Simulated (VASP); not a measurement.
Given:

```
MnN
1.0
    1.42917     0.82513     2.33380
   -1.42917     0.82513     2.33380
    0.00000    -1.65026     2.33380
Mn N
1 1
Direct
  0.73253   0.76751   0.75002
  0.24998   0.24998   0.24998
```
Starting moments (μB, in the order of the record's atoms Mn N): 2.5 0.0.

Computed with PBEsol GGA, VASP's PBE PAW potentials (set 64) (plane waves; VASP 6.6.1). Numerical set-up: 600 eV cut-off, 14×14×14 Γ-centred mesh, first-order Methfessel-Paxton smearing of 0.10 eV, potentials Mn_pv N.

The moments were started parallel, and other spin orders were not tried in this run.

Question: Which forces act on the atoms, in eV/Å?

Answer: 
```tsv
atom	Fx	Fy	Fz
Mn1	0.263	0.000	-0.002
N2	-0.263	0.000	0.002
```

Question: Give the stress tensor in GPa (positive for a compressed cell).

Answer: 
```
 0.22   0.00  -0.01
 0.00  -0.46  -0.27
-0.01  -0.27  -0.27
```
The pressure is its mean diagonal, -0.17 GPa.

The structure was generated: MnN was put into the alpha-GeTe type (R3m), which need not be its known phase. This cell was strained or had an atom moved on purpose.
